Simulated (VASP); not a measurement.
Output of a VASP run:

### OSZICAR
```
       N       E                     dE             d eps       ncg     rms          rms(c)
DAV:   1     0.449263288668E+02    0.44926E+02   -0.56925E+03   320   0.117E+03
DAV:   2    -0.349747356753E+01   -0.48424E+02   -0.46936E+02   406   0.204E+02
DAV:   3    -0.919441286595E+01   -0.56969E+01   -0.56798E+01   534   0.594E+01
DAV:   4    -0.952649447741E+01   -0.33208E+00   -0.33183E+00   498   0.146E+01
DAV:   5    -0.953347459725E+01   -0.69801E-02   -0.69791E-02   496   0.202E+00    0.357E+00
DAV:   6    -0.907520493698E+01    0.45827E+00   -0.12309E+00   348   0.512E+00    0.294E+00
DAV:   7    -0.906860748591E+01    0.65975E-02   -0.30684E-01   440   0.300E+00    0.249E+00
DAV:   8    -0.907918873184E+01   -0.10581E-01   -0.48991E-02   344   0.208E+00    0.632E-01
DAV:   9    -0.907793713879E+01    0.12516E-02   -0.71424E-03   458   0.466E-01    0.136E-01
DAV:  10    -0.907786550041E+01    0.71638E-04   -0.64909E-04   348   0.279E-01    0.107E-01
DAV:  11    -0.907787135512E+01   -0.58547E-05   -0.25006E-05   510   0.525E-02    0.472E-02
DAV:  12    -0.907787215231E+01   -0.79718E-06   -0.13947E-05   372   0.239E-02    0.996E-03
DAV:  13    -0.907787168973E+01    0.46258E-06   -0.13041E-06   360   0.789E-03
   1 F= -.90778717E+01 E0= -.90778717E+01  d E =-.907787E+01
       N       E                     dE             d eps       ncg     rms          rms(c)
DAV:   1    -0.912374267903E+01   -0.45871E-01   -0.62942E-01   348   0.588E+00    0.144E+00
DAV:   2    -0.909629585581E+01    0.27447E-01   -0.11545E-01   410   0.246E+00    0.635E-01
DAV:   3    -0.909185261484E+01    0.44432E-02   -0.13202E-02   388   0.740E-01    0.341E-01
DAV:   4    -0.909141850454E+01    0.43411E-03   -0.10014E-03   560   0.243E-01    0.159E-01
DAV:   5    -0.909138689426E+01    0.31610E-04   -0.30252E-04   602   0.154E-01    0.760E-02
DAV:   6    -0.909138510952E+01    0.17847E-05   -0.11034E-05   376   0.351E-02    0.471E-02
DAV:   7    -0.909138544524E+01   -0.33571E-06   -0.79825E-06   456   0.228E-02
   2 F= -.90913854E+01 E0= -.90913854E+01  d E =-.135138E-01
       N       E                     dE             d eps       ncg     rms          rms(c)
DAV:   1    -0.910883103777E+01   -0.17446E-01   -0.29197E-01   340   0.399E+00    0.979E-01
DAV:   2    -0.909585889150E+01    0.12972E-01   -0.54037E-02   408   0.170E+00    0.428E-01
DAV:   3    -0.909385490811E+01    0.20040E-02   -0.59941E-03   372   0.496E-01    0.231E-01
DAV:   4    -0.909365696894E+01    0.19794E-03   -0.47322E-04   550   0.168E-01    0.107E-01
DAV:   5    -0.909364515276E+01    0.11816E-04   -0.13631E-04   594   0.105E-01    0.515E-02
DAV:   6    -0.909364465575E+01    0.49701E-06   -0.54001E-06   384   0.242E-02
   3 F= -.90936447E+01 E0= -.90936447E+01  d E =-.157730E-01
```

File OUTCAR:
```
------------------------ aborting loop because EDIFF is reached ----------------------------------------
  FORCE on cell =-STRESS in cart. coord.  units (eV):
  Direction    XX          YY          ZZ          XY          YZ          ZX
  --------------------------------------------------------------------------------------
  Total       -0.0338120     -0.0338120     -0.0338120      0.0000000      0.0000000      0.0000000
  in kB       -1.1382034     -1.1382034     -1.1382034      0.0000000      0.0000000      0.0000000
  external PRESSURE =      -1.1382034 kB  Pullay stress =       0.0000000 kB
  volume of cell :       47.60
      direct lattice vectors                 reciprocal lattice vectors
    -0.000000000  2.876365324  2.876365324    -0.173830492  0.173830492  0.173830492
     2.876365324 -0.000000000  2.876365324     0.173830492 -0.173830492  0.173830492
     2.876365324  2.876365324  0.000000000     0.173830492  0.173830492 -0.173830492
 POSITION                                       TOTAL-FORCE (eV/Angst)
 -----------------------------------------------------------------------------------
      1.43818      1.43818      1.43818        -0.000000     -0.000000     -0.000000
      4.31455      4.31455      4.31455         0.000000      0.000000     -0.000000
      0.00000     -0.00000      0.00000        -0.000000      0.000000      0.000000
 -----------------------------------------------------------------------------------
    total drift:                                0.000000     -0.000000      0.000000
  FREE ENERGIE OF THE ION-ELECTRON SYSTEM (eV)
  ---------------------------------------------------
  free  energy   TOTEN  =        -9.0936446558 eV

  energy  without entropy=       -9.0936446558  energy(sigma->0) =       -9.09364466

 reached required accuracy - stopping structural energy minimisation
```
(Selected blocks of OUTCAR.)

### POSCAR
```
Li2S
1
   -0.0000000000     2.8272200708     2.8272200708
    2.8272200708     0.0000000000     2.8272200708
    2.8272200708     2.8272200708    -0.0000000000
Li S
2 1
Direct
  0.2500000000   0.2500000000   0.2500000000
  0.7500000000   0.7500000000   0.7500000000
  0.0000000000   0.0000000000   0.0000000000
```

Question: Write an INCAR and KPOINTS that could have produced this output.

Answer: One answer among several that fit: the input of the run itself, vdW-DF2, plane waves, VASP's PBE PAW potentials (set 64).

### INCAR
```
NSW=60   ! most ionic steps
SYSTEM=Li2S
SIGMA=0.05
ISIF=3
PREC=Accurate
ALGO=Normal   ! blocked Davidson
NELM=100   ! most electronic steps
LWAVE=.FALSE.
LASPH=.TRUE.
ISMEAR=0   ! Gaussian
GGA=ML
ZAB_VDW=-1.8867
LREAL=.FALSE.   ! projection in real space or not
ENCUT=520
LUSE_VDW=.TRUE.
EDIFFG=-0.02
IBRION=2   ! conjugate gradients
EDIFF=1E-6   ! SCF stop (eV)
AGGAC=0.0
LCHARG=.FALSE.
```

### KPOINTS
```
Automatic mesh
0
Gamma
6 6 6
0 0 0
```

POTCAR, in this order: Li_sv S (PBE.64 set). Program: vasp_std.

Energy and stress use the plane-wave basis of the starting cell.

The compound is Li2S in the antifluorite structure. This run relaxes it. Symmetry was kept, so distortions that lower it aren't found.
